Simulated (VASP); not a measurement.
Method: PBEsol GGA, VASP's PBE PAW potentials (set 64) (plane waves; VASP 6.6.1).

Gaps are without spin-orbit coupling.

- volume per atom: 19.63 Å³/atom
- band gap (over mesh and band path): 6.67 eV
- smallest direct gap (over mesh and band path): 6.76 eV

Q: Which relaxed crystal gives these values?
A) Li2O, Fm-3m (225)
B) LiI, Fm-3m (225)
C) BaF2, Fm-3m (225)
D) CsPbI3, Pm-3m (221)

A: C, BaF2, Fm-3m (225)
